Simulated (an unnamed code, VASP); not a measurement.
# InSe: VASP beside the unnamed code, part 2 of 3

Aim: how closely do two programs agree when they are given the same cell, functional and k mesh? The cell is taken from a series of runs on this material, whose earlier steps may have relaxed, scaled, displaced or heated it; both programs get it as it stands.

VASP 6.6.1 and the unnamed code.

So far: The starting structure; the unnamed code: zone-centre phonons, LDA.

### 3. VASP: zone-centre phonons, LDA

Level of this step: LDA; plane waves and PAW (In_d, Se) (VASP).

The same cell, functional (in two slightly different forms) and mesh now go to VASP, with its own data sets.

Lines of VASP's logs that name or quote its potential files are left out.

Input file INCAR:

```
SYSTEM = InSe
PREC = Accurate
ENCUT = 500
EDIFF = 1E-08
NELM = 120
ISMEAR = 0
SIGMA = 0.01
LREAL = .FALSE.
ALGO = Normal
GGA = PW92
NBANDS = 25
LORBIT = 11
LWAVE = .FALSE.
LCHARG = .FALSE.
ISIF = 2
IBRION = 8
LEPSILON = .TRUE.
LASPH = .TRUE.
GGA_COMPAT = .FALSE.
EFERMI = MIDGAP
NELMDL = -8
KPAR = 2
```

Input file POSCAR:

```
InSe
1.0
    3.9028898702      0.0000000000      0.0000000000
   -1.9514449351      3.3800017758      0.0000000000
    0.0000000000      0.0000000000     18.1000000023
In Se
2 2
Direct
    0.3333333333      0.6666666667      0.5735801012
    0.3333333333      0.6666666667      0.4264198988
    0.6666666666      0.3333333334      0.6421752897
    0.6666666666      0.3333333334      0.3578247103
```

Input file KPOINTS:

```
Automatic mesh
0
Gamma
9 9 1
0 0 0
```

The projector-augmented-wave data sets are In_d and Se (LDA family, release 64).

On the command line:

```console
mpirun -np 2 vasp_std
```

Output:

```text
[banner, memory and clock lines left out]
running    2 mpi-ranks, on    1 nodes
 distrk:  each k-point on    1 cores,    2 groups
 distr:  one band on    1 cores,    1 groups

 POSCAR found type information on POSCAR InSe
 POSCAR found :  2 types and       4 ions
|                                                                             |
|               ----> ADVICE to this user running VASP <----                  |
|                                                                             |
|     You enforced a specific xc type in the INCAR file but a different       |
|     [... a line on the potential file left out ...]
|     I HOPE YOU KNOW WHAT YOU ARE DOING!                                     |
|                                                                             |

 LDA part: xc-table for (Slater(with rela. corr.)+PW92), standard interpolation
 POSCAR, INCAR and KPOINTS ok, starting setup
 FFT: planning ... GRIDC
 FFT: planning ... GRID_SOFT
 FFT: planning ... GRID
 WAVECAR not read
 entering main loop
       N       E                     dE             d eps       ncg     rms          rms(c)
DAV:   1     0.323157751551E+03    0.32316E+03   -0.16359E+04   616   0.133E+03
DAV:   2     0.210427975377E+02   -0.30211E+03   -0.29749E+03   670   0.330E+02
DAV:   3    -0.154372915031E+02   -0.36480E+02   -0.35884E+02   782   0.143E+02
DAV:   4    -0.169296297681E+02   -0.14923E+01   -0.14892E+01   734   0.339E+01
DAV:   5    -0.169900507182E+02   -0.60421E-01   -0.60409E-01   895   0.615E+00
DAV:   6    -0.169920765777E+02   -0.20259E-02   -0.20258E-02   973   0.942E-01
DAV:   7    -0.169920982161E+02   -0.21638E-04   -0.21638E-04   896   0.961E-02
DAV:   8    -0.169920989367E+02   -0.72059E-06   -0.72063E-06   933   0.168E-02    0.776E+00
DAV:   9    -0.165232938764E+02    0.46881E+00   -0.89483E-01   783   0.157E+01    0.466E+00
DAV:  10    -0.164637873362E+02    0.59507E-01   -0.48915E-01   882   0.557E+00    0.835E-01
DAV:  11    -0.164575975334E+02    0.61898E-02   -0.51287E-02   907   0.280E+00    0.655E-01
DAV:  12    -0.164572267548E+02    0.37078E-03   -0.59163E-03   685   0.399E-01    0.259E-01
DAV:  13    -0.164570868494E+02    0.13991E-03   -0.61541E-04   871   0.321E-01    0.859E-02
DAV:  14    -0.164571699121E+02   -0.83063E-04   -0.21842E-04   762   0.115E-01    0.240E-02
[...]
DAV:  20    -0.164575062962E+02   -0.16470E-04   -0.52164E-07   833   0.461E-03    0.213E-03
DAV:  21    -0.164575134395E+02   -0.71433E-05   -0.19380E-07   638   0.233E-03    0.104E-03
DAV:  22    -0.164575195283E+02   -0.60888E-05   -0.20209E-07   557   0.158E-03    0.778E-04
DAV:  23    -0.164575201377E+02   -0.60937E-06   -0.14421E-08   580   0.824E-04    0.607E-04
DAV:  24    -0.164575204660E+02   -0.32828E-06   -0.11596E-08   473   0.477E-04    0.150E-04
DAV:  25    -0.164575204829E+02   -0.16968E-07   -0.75851E-10   526   0.347E-04    0.462E-05
DAV:  26    -0.164575204932E+02   -0.10271E-07   -0.55308E-10   432   0.125E-04    0.299E-05
DAV:  27    -0.164575204967E+02   -0.35197E-08   -0.16614E-10   464   0.985E-05
   1 F= -.16457520E+02 E0= -.16457520E+02  d E =0.000000E+00
 Linear response reoptimize wavefunctions to high precision
DAV:   1    -0.164575204968E+02   -0.81855E-10   -0.27858E-11   438   0.428E-05
 Linear response G [H, r] |phi>, progress :
  Direction:   1
       N       E                     dE             d eps       ncg     rms
RMM:   1    -0.103186759363E+03   -0.10319E+03    0.82726E+02   796   0.179E+02
RMM:   2    -0.125826012440E+03   -0.22639E+02   -0.69111E+01  1071   0.517E+01
RMM:   3    -0.127479392954E+03   -0.16534E+01   -0.97271E+00  1078   0.206E+01
RMM:   4    -0.127576543790E+03   -0.97151E-01   -0.12094E+00  1152   0.614E+00
RMM:   5    -0.127575613820E+03    0.92997E-03   -0.23273E-01  1142   0.274E+00
RMM:   6    -0.127580273962E+03   -0.46601E-02   -0.34847E-02  1208   0.897E-01
RMM:   7    -0.127580862517E+03   -0.58856E-03   -0.60463E-03  1212   0.383E-01
RMM:   8    -0.127581025622E+03   -0.16310E-03   -0.20851E-03  1296   0.161E-01
RMM:   9    -0.127580998072E+03    0.27550E-04   -0.33677E-04  1259   0.619E-02
RMM:  10    -0.127581006149E+03   -0.80773E-05    0.26774E-05  1294   0.292E-02
RMM:  11    -0.127581012924E+03   -0.67746E-05   -0.12791E-04  1247   0.158E-02
RMM:  12    -0.127581005593E+03    0.73307E-05   -0.44027E-05  1119   0.902E-03
[...]
RMM:   5    -0.443503189428E+00    0.55224E-01   -0.93784E-02  1097   0.128E+00    0.298E-01
RMM:   6    -0.438647370720E+00    0.48558E-02   -0.22843E-03  1108   0.417E-01    0.213E-01
RMM:   7    -0.436610320893E+00    0.20370E-02    0.18937E-02   970   0.312E-01    0.604E-02
RMM:   8    -0.439589683746E+00   -0.29794E-02    0.29023E-04  1090   0.153E-01    0.457E-02
RMM:   9    -0.440880449643E+00   -0.12908E-02    0.55006E-04   951   0.126E-01    0.227E-02
RMM:  10    -0.442573770226E+00   -0.16933E-02    0.13440E-03  1051   0.691E-02    0.154E-02
RMM:  11    -0.443365897809E+00   -0.79213E-03   -0.14062E-03  1002   0.468E-02    0.699E-03
RMM:  12    -0.443638633884E+00   -0.27274E-03   -0.63494E-04  1106   0.261E-02    0.417E-03
RMM:  13    -0.443561183710E+00    0.77450E-04   -0.31777E-04  1087   0.151E-02    0.250E-03
RMM:  14    -0.443562236949E+00   -0.10532E-05   -0.13076E-04  1117   0.550E-03    0.267E-03
[...]
RMM:  12    -0.235674142896E+00    0.70213E-06    0.97709E-08  3554   0.277E-04    0.938E-05
RMM:  13    -0.235673893261E+00    0.24964E-06    0.61376E-08  4138   0.168E-04    0.138E-04
RMM:  14    -0.235673789935E+00    0.10333E-06    0.86111E-08  4124   0.956E-05    0.170E-04
RMM:  15    -0.235673799545E+00   -0.96096E-08    0.46758E-08  4008   0.614E-05    0.153E-04
 first order change of Fermi-energy   0.84337E-05
 force on displaced ion       1 direction 1 :  -6.431   0.000   0.000
 Born effective charge ion    1 direction 1 :   2.284  -0.000  -0.000
 Linear response progress:
  Degree of freedom:   2/  4
       N       E                     dE             d eps       ncg     rms          rms(c)
RMM:   1    -0.254189255487E+00   -0.25419E+00   -0.67085E-02   828   0.487E+00
RMM:   2    -0.256267423108E+00   -0.20782E-02   -0.23010E-02   941   0.126E+00    0.153E-01
RMM:   3    -0.256313881086E+00   -0.46458E-04   -0.32880E-03  1105   0.450E-01    0.660E-02
RMM:   4    -0.256141033259E+00    0.17285E-03   -0.34428E-04  1114   0.136E-01    0.434E-02
RMM:   5    -0.256023026130E+00    0.11801E-03   -0.68250E-05  1117   0.599E-02    0.142E-02
RMM:   6    -0.256017628802E+00    0.53973E-05   -0.13149E-05  1175   0.232E-02    0.772E-03
RMM:   7    -0.256030528160E+00   -0.12899E-04   -0.11418E-06  1116   0.946E-03    0.299E-03
RMM:   8    -0.256031870487E+00   -0.13423E-05   -0.23408E-06  1199   0.462E-03    0.313E-03
RMM:   9    -0.256031241104E+00    0.62938E-06   -0.12147E-06  1185   0.169E-03    0.554E-03
RMM:  10    -0.256027997319E+00    0.32438E-05   -0.42724E-07  1035   0.135E-03    0.358E-03
RMM:  11    -0.256027380108E+00    0.61721E-06   -0.15968E-07  1149   0.771E-04    0.188E-03
RMM:  12    -0.256027486472E+00   -0.10636E-06   -0.39715E-07  1188   0.346E-04    0.195E-03
RMM:  13    -0.256027532576E+00   -0.46104E-07    0.70511E-08  1009   0.342E-04    0.684E-04
RMM:  14    -0.256027612466E+00   -0.79890E-07    0.35722E-08  1164   0.171E-04    0.333E-04
RMM:  15    -0.256027675266E+00   -0.62800E-07    0.17372E-08  1151   0.863E-05    0.323E-04
RMM:  16    -0.256028013598E+00   -0.33833E-06    0.32063E-08  1039   0.110E-04    0.197E-04
RMM:  17    -0.256028061389E+00   -0.47791E-07    0.40465E-09  1189   0.603E-05    0.178E-04
RMM:  18    -0.256027988853E+00    0.72537E-07    0.19387E-08  1112   0.380E-05    0.214E-04
RMM:  19    -0.256027942002E+00    0.46850E-07    0.11626E-08  1058   0.315E-05    0.860E-05
RMM:  20    -0.256027960718E+00   -0.18716E-07    0.67850E-09  1157   0.171E-05    0.603E-05
RMM:  21    -0.256027955864E+00    0.48545E-08    0.17971E-08  1085   0.129E-05    0.309E-05
 first order change of Fermi-energy   0.35857E+00
 force on displaced ion       1 direction 3 :  -0.000   0.000 -14.433
 Born effective charge ion    1 direction 3 :   0.000   0.000   0.268
 Linear response progress:
  Degree of freedom:   3/  4
       N       E                     dE             d eps       ncg     rms          rms(c)
RMM:   1    -0.830656108259E-01   -0.83066E-01    0.77096E-02  4288   0.161E+00
RMM:   2    -0.806947776063E-01    0.23708E-02   -0.21007E-03  3108   0.586E-01    0.130E-01
RMM:   3    -0.813571607964E-01   -0.66238E-03   -0.11834E-03  3767   0.217E-01    0.520E-02
RMM:   4    -0.815563843079E-01   -0.19922E-03   -0.17719E-04  3791   0.767E-02    0.155E-02
RMM:   5    -0.816113031143E-01   -0.54919E-04   -0.11974E-05  3988   0.213E-02    0.698E-03
RMM:   6    -0.816067225719E-01    0.45805E-05   -0.10591E-06  3999   0.659E-03    0.298E-03
RMM:   7    -0.816063708596E-01    0.35171E-06   -0.11628E-06  4057   0.244E-03    0.895E-04
RMM:   8    -0.816089858196E-01   -0.26150E-05    0.74135E-08  4020   0.108E-03    0.402E-04
RMM:   9    -0.816095101063E-01   -0.52429E-06    0.71562E-07  4259   0.336E-04    0.159E-04
RMM:  10    -0.816093303442E-01    0.17976E-06   -0.44122E-08  3891   0.155E-04    0.518E-05
RMM:  11    -0.816093819279E-01   -0.51584E-07   -0.85361E-08  4267   0.692E-05    0.260E-05
RMM:  12    -0.816093718537E-01    0.10074E-07   -0.74840E-10  4061   0.255E-05    0.191E-05
RMM:  13    -0.816093899151E-01   -0.18061E-07   -0.59260E-09  3884   0.142E-05    0.118E-05
RMM:  14    -0.816093804814E-01    0.94338E-08    0.54853E-09  3205   0.101E-05    0.745E-06
 first order change of Fermi-energy   0.16530E-05
 force on displaced ion       3 direction 1 :  -6.750  -0.001  -0.000
 Born effective charge ion    3 direction 1 :  -2.305   0.000  -0.000
 Linear response progress:
  Degree of freedom:   4/  4
       N       E                     dE             d eps       ncg     rms          rms(c)
RMM:   1    -0.112928761857E+00   -0.11293E+00    0.89804E-02  1158   0.169E+00
RMM:   2    -0.111155460827E+00    0.17733E-02   -0.18566E-03   919   0.562E-01    0.148E-01
RMM:   3    -0.111301453965E+00   -0.14599E-03   -0.69760E-04  1066   0.237E-01    0.556E-02
RMM:   4    -0.111319246133E+00   -0.17792E-04   -0.16448E-04  1148   0.707E-02    0.236E-02
RMM:   5    -0.111310169897E+00    0.90762E-05   -0.19687E-04  1128   0.360E-02    0.946E-03
RMM:   6    -0.111284385248E+00    0.25785E-04   -0.63683E-05  1139   0.130E-02    0.877E-03
RMM:   7    -0.111276893627E+00    0.74916E-05   -0.16870E-05  1132   0.463E-03    0.779E-03
RMM:   8    -0.111275095842E+00    0.17978E-05   -0.72448E-06  1067   0.190E-03    0.261E-03
RMM:   9    -0.111271251131E+00    0.38447E-05   -0.31027E-06  1140   0.209E-03    0.160E-03
RMM:  10    -0.111271161646E+00    0.89484E-07    0.40163E-07  1174   0.774E-04    0.796E-04
RMM:  11    -0.111271637208E+00   -0.47556E-06   -0.10794E-06  1120   0.419E-04    0.210E-04
RMM:  12    -0.111272094107E+00   -0.45690E-06   -0.53619E-08  1154   0.230E-04    0.265E-04
RMM:  13    -0.111272874337E+00   -0.78023E-06   -0.22481E-07  1145   0.210E-04    0.465E-04
RMM:  14    -0.111273108155E+00   -0.23382E-06    0.10566E-07  1155   0.144E-04    0.211E-04
RMM:  15    -0.111273134869E+00   -0.26714E-07    0.14497E-07  1144   0.838E-05    0.350E-04
RMM:  16    -0.111273191655E+00   -0.56786E-07   -0.72686E-09  1145   0.574E-05    0.553E-05
RMM:  17    -0.111273180531E+00    0.11124E-07   -0.10843E-07  1149   0.300E-05    0.477E-05
RMM:  18    -0.111273178097E+00    0.24341E-08    0.27276E-08  1114   0.295E-05    0.161E-05
 first order change of Fermi-energy  -0.51634E+00
 force on displaced ion       3 direction 3 :   0.000   0.000  -7.677
 Born effective charge ion    3 direction 3 :  -0.000   0.000  -0.268
 Born effective charges drift removed
 Linear response finished
```

(Part 2 of 3 ends here.)

[Lines on the potential files, build, host, timing and source positions are cut from VASP's logs without a mark.]

[Logs are printed without paths, hosts, clocks, repeated set-up lines and the standing remarks that a program may print on its own settings, such as how far it seeks lower states.]

[Hosts, paths, dates, database ids (printed as entryN), source tags and the programs' standing remarks are cut or masked in the printed files.]

[VASP runs that did not converge can be left out without a line of their own.]
